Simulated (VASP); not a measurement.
A convergence study with VASP on PbTiO3 (space group no. 221 when undisturbed): a few settings are varied, all else stays as given below, so the limit is that of these other settings. One atom is moved off its site, so that forces are finite.

```
PbTiO3
1.0
    3.98985     0.00000     0.00000
    0.00000     3.98985     0.00000
    0.00000     0.00000     3.98985
Ti Pb O
1 1 3
Direct
  0.50000   0.50000   0.51253
  0.00000   0.00000   0.00000
  0.50000   0.00000   0.50000
  0.00000   0.50000   0.50000
  0.50000   0.50000   0.00000
```

Method: PBE GGA, VASP's PBE PAW potentials (set 64) (plane waves; VASP). The last row used: 400 eV cut-off, 6×6×6 Γ-centred mesh, Fermi-Dirac smearing of 0.020 eV, potentials Ti_sv Pb_d O.

Unless said otherwise, spin-orbit coupling is left out, though it shifts the bands of the heavy elements here.

```
setting      pressure (GPa)  irreducible k-points
-----------  --------------  --------------------
NBANDS = 22           -7.43                    40
NBANDS = 23           -7.40                    40
NBANDS = 24           -7.44                    40
NBANDS = 25           -7.42                    40
NBANDS = 26           -7.41                    40
NBANDS = 28           -7.40                    40
NBANDS = 32           -7.45                    40
NBANDS = 38           -7.49                    40
NBANDS = 54           -7.42                    40
```

The pressure stays between -7.40 and -7.49 GPa, with no trend in the number of bands. These differences are numerical scatter: further empty bands don't change the ground state.

VASP warned of too few bands at NBANDS = 22.

Left out are rungs that failed or repeat a setting and relaxations that didn't move; long series are thinned to 24 rows.

The structure is a typed PbTiO3 crystal (space group no. 221). The cell was not relaxed at this level, it is distorted from the ideal structure.
